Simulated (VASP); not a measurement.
All values below come from PBEsol GGA, VASP's PBE PAW potentials (set 64) (plane waves; VASP).

VASP ran on this input.

**INCAR**
```
SYSTEM = Mg2Ge
PREC = Accurate
ENCUT = 520
EDIFF = 1E-6
NELM = 100
ALGO = Normal
LREAL = .FALSE.
LASPH = .TRUE.
ISMEAR = 0
SIGMA = 0.05
GGA = PS
LMAXMIX = 4
LWAVE = .FALSE.
LCHARG = .FALSE.
IBRION = 2
ISIF = 3
NSW = 60
EDIFFG = -0.02
```

**POSCAR**
```
Mg2Ge
1
    0.0000000000     3.1801779269     3.1801779269
    3.1801779269     0.0000000000     3.1801779269
    3.1801779269     3.1801779269    -0.0000000000
Mg Ge
2 1
Direct
  0.2500000000   0.2500000000   0.2500000000
  0.7500000000   0.7500000000   0.7500000000
  1.0000000000   1.0000000000   1.0000000000
```

File KPOINTS:
```
Automatic
0
Gamma
6 6 6
```

POTCAR, in this order: Mg Ge_d (PBE.64 set). Program: vasp_std.

Output of the run:

OUTCAR:
```
 ion  position               nearest neighbor table
   1  0.250  0.250  0.250-   3 2.75   3 2.75   3 2.75   3 2.75   2 3.18   2 3.18   2 3.18   2 3.18
                             2 3.18   2 3.18
   2  0.750  0.750  0.750-   3 2.75   3 2.75   3 2.75   3 2.75   1 3.18   1 3.18   1 3.18   1 3.18
                             1 3.18   1 3.18
   3  0.000  0.000  0.000-   2 2.75   2 2.75   1 2.75   1 2.75   2 2.75   1 2.75   2 2.75   1 2.75
  LATTYP: Found a face centered cubic cell.
 ALAT       =     6.3603558538
 Subroutine PRICEL returns:
 Original cell was already a primitive cell.
 Subroutine GETGRP returns: Found 48 space group operations
The static configuration has the point symmetry O_h .
The dynamic configuration has the point symmetry O_h .
 Subroutine INISYM returns: Found 48 space group operations
 Subroutine IBZKPT returns following result:
 Found     16 irreducible k-points:

 Following reciprocal coordinates:
            Coordinates               Weight
  0.000000  0.000000  0.000000      1.000000
  0.166667  0.000000  0.000000      8.000000
  0.333333  0.000000  0.000000      8.000000
  0.500000  0.000000  0.000000      4.000000
  0.166667  0.166667  0.000000      6.000000
  0.333333  0.166667  0.000000     24.000000
...
```

OSZICAR:
```
       N       E                     dE             d eps       ncg     rms          rms(c)
DAV:   1     0.785381532243E+02    0.78538E+02   -0.90804E+03   436   0.232E+03
DAV:   2    -0.927171971689E-01   -0.78631E+02   -0.75800E+02   436   0.415E+02
DAV:   3    -0.947427329073E+01   -0.93816E+01   -0.92417E+01   511   0.977E+01
DAV:   4    -0.975269183611E+01   -0.27842E+00   -0.27836E+00   481   0.182E+01
DAV:   5    -0.975930575822E+01   -0.66139E-02   -0.66138E-02   535   0.299E+00    0.334E+00
DAV:   6    -0.931830227119E+01    0.44100E+00   -0.58359E-01   511   0.390E+00    0.172E+00
DAV:   7    -0.922190494744E+01    0.96397E-01   -0.30857E-01   511   0.397E+00    0.510E-01
DAV:   8    -0.922039647777E+01    0.15085E-02   -0.17684E-02   501   0.225E+00    0.114E-01
DAV:   9    -0.922007476607E+01    0.32171E-03   -0.18181E-03   501   0.756E-01    0.344E-02
DAV:  10    -0.922004957985E+01    0.25186E-04   -0.19067E-04   471   0.103E-01    0.958E-03
DAV:  11    -0.922005123181E+01   -0.16520E-05   -0.14476E-05   496   0.481E-02    0.686E-03
DAV:  12    -0.922005011214E+01    0.11197E-05   -0.64502E-06   491   0.248E-02    0.815E-04
DAV:  13    -0.922005003594E+01    0.76200E-07   -0.27986E-07   271   0.432E-03
   1 F= -.92200500E+01 E0= -.92198151E+01  d E =-.922005E+01
```

**OUTCAR**
```
------------------------ aborting loop because EDIFF is reached ----------------------------------------
  FORCE on cell =-STRESS in cart. coord.  units (eV):
  Direction    XX          YY          ZZ          XY          YZ          ZX
  --------------------------------------------------------------------------------------
  Total       -0.0262946     -0.0262946     -0.0262946     -0.0000000      0.0000000      0.0000000
  in kB       -0.6549264     -0.6549264     -0.6549264     -0.0000000      0.0000000      0.0000000
  external PRESSURE =      -0.6549264 kB  Pullay stress =       0.0000000 kB
  volume of cell :       64.33
      direct lattice vectors                 reciprocal lattice vectors
     0.000000000  3.180177927  3.180177927    -0.157223907  0.157223907  0.157223907
     3.180177927  0.000000000  3.180177927     0.157223907 -0.157223907  0.157223907
     3.180177927  3.180177927  0.000000000     0.157223907  0.157223907 -0.157223907
  FREE ENERGIE OF THE ION-ELECTRON SYSTEM (eV)
  ---------------------------------------------------
  free  energy   TOTEN  =        -9.2200500359 eV

  energy  without entropy=       -9.2195801164  energy(sigma->0) =       -9.21981508

 reached required accuracy - stopping structural energy minimisation
```
(Selected blocks of OUTCAR.)

The compound is Mg2Ge in the antifluorite structure. It was relaxed first. The start is the result of an earlier pass.
